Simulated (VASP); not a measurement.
VASP runs on ZrSi (space group Cmcm) share one base input (PBEsol GGA, plane waves, VASP's PBE PAW potentials (set 64)) and change the settings named in each case.

### INCAR
```
! general
SYSTEM =ZrSi
PREC   =Accurate
ENCUT  =300
LREAL  =.FALSE.
LASPH  =.TRUE.

! electronic loop
EDIFF  =1E-6
NELM   =100
ALGO   =Normal
LMAXMIX=4

! smearing
ISMEAR =0
SIGMA  =0.272

! functional
GGA    =PS

! ions
ISIF   =2

! output
LWAVE  =.FALSE.
LCHARG =.FALSE.
```

### KPOINTS
```
Automatic mesh
0
Gamma
8 8 7
0 0 0
```

### POSCAR
```
ZrSi
5.3174760
  0.3545148112  -0.9350503886   0.0000000000
  0.3545148112   0.9350503886   0.0000000000
  0.0000000000   0.0000000000   0.7062961826
Zr Si
2 2
Cart
  0.3545148112  -0.2714451278   0.1765740457
  0.3545148112   0.2714451278   0.5297221370
  0.3545148112  -0.7889020128   0.1765740457
  0.3545148112   0.7889020128   0.5297221370
```

POTCAR, in this order: Zr_sv Si (PBE.64 set). Program: vasp_std.

```csv
change,E(σ→0) (eV/atom),pressure (GPa),−TS (eV)
base run,-8.4356,-3.19,-0.0411
"GGA removed, POTCAR Zr_sv Si (LDA.64 set)",-8.6413,(withheld),(withheld)
"GGA_COMPAT = .FALSE., LNONCOLLINEAR = .TRUE., LSORBIT = .TRUE., MAGMOM = 0.0 0.0 0.0 0.0 0.0 0.0 0.0 0.0 0.0 0.0 0.0 0.0, program vasp_ncl",-8.4713,(withheld),(withheld)
KPOINTS 5×5×5 Γ-centred mesh,-8.4364,-3.12,-0.0401
```

Question: Some entries are withheld; supply them.

Answer: 
- GGA_COMPAT = .FALSE., LNONCOLLINEAR = .TRUE., LSORBIT = .TRUE., MAGMOM = 0.0 0.0 0.0 0.0 0.0 0.0 0.0 0.0 0.0 0.0 0.0 0.0, program vasp_ncl, pressure (GPa): -3.20
- GGA_COMPAT = .FALSE., LNONCOLLINEAR = .TRUE., LSORBIT = .TRUE., MAGMOM = 0.0 0.0 0.0 0.0 0.0 0.0 0.0 0.0 0.0 0.0 0.0 0.0, program vasp_ncl, −TS (eV): -0.0409
- GGA removed, POTCAR Zr_sv Si (LDA.64 set), pressure (GPa): -5.98
- GGA removed, POTCAR Zr_sv Si (LDA.64 set), −TS (eV): -0.0413

Energies of different potentials or functionals have different zeros.  At 300 eV the pressure can carry a Pulay error.

Left out are runs that ran out of time, are held back, or changed the cell or the kind of run, fixed moments of cells without a moment, rows past the twelfth, gaps on odd meshes, pressures of charged cells and columns that move by less than the noise.

The structure comes from a computed database's ZrSi entry (Cmcm); how it stands against other phases isn't given here. The cell was not relaxed at this level, its lattice was scaled by up to 2.5 %.
